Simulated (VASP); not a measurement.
NaI (rock salt) is relaxed at rising pressure, each step from the one before. Symmetry mostly holds the structure type, and other phases were not tried. The mesh follows the cell, and a change of mesh leaves a small step in the series.

Given:

NaI has the cubic space group Fm-3m (No. 225), the rock salt structure, Pearson symbol cF8. Cell: a = 6.3960 Å, b = 6.3960 Å, c = 6.3960 Å, α = 90.00°, β = 90.00°, γ = 90.00°. Na on 4a sees 6 I at 3.198 Å (octahedral). I on 4b has 6 Na at 3.198 Å (octahedral). (Neighbours: up to the widest gap in distance over summed covalent radii, below 1.35, at either atom; cation-cation and far metal-metal contacts left out.)
(The calculation used a cell of 2 atoms; values per cell refer to that cell.)

Computed with PBEsol GGA, VASP's PBE PAW potentials (set 64) (plane waves; VASP 6.6.1). Settings: 500 eV cut-off, 7×7×7 Γ-centred mesh, Gaussian smearing of 0.050 eV, potentials Na_pv I.

```
P (GPa)  V (Å³/atom)  H − H(0) (eV/atom)  space group  k-mesh
-------  -----------  ------------------  -----------  ------
0              32.71               0.000        Fm-3m   7×7×7
5              27.27               0.924        Fm-3m   8×8×8
10             24.56               1.730        Fm-3m   8×8×8
20        (withheld)          (withheld)        Fm-3m   8×8×8
30             19.66               4.438        Fm-3m   9×9×9
45        (withheld)          (withheld)        Fm-3m   9×9×9
```

### Question
Complete the blanks.

### Answer

- 45, V (Å³/atom): 17.83
- 45, H − H(0) (eV/atom): 6.186
- 20, V (Å³/atom): 21.54
- 20, H − H(0) (eV/atom): 3.158

Pressures at which the relaxation failed are left out.

The compound is NaI in the rock salt structure.
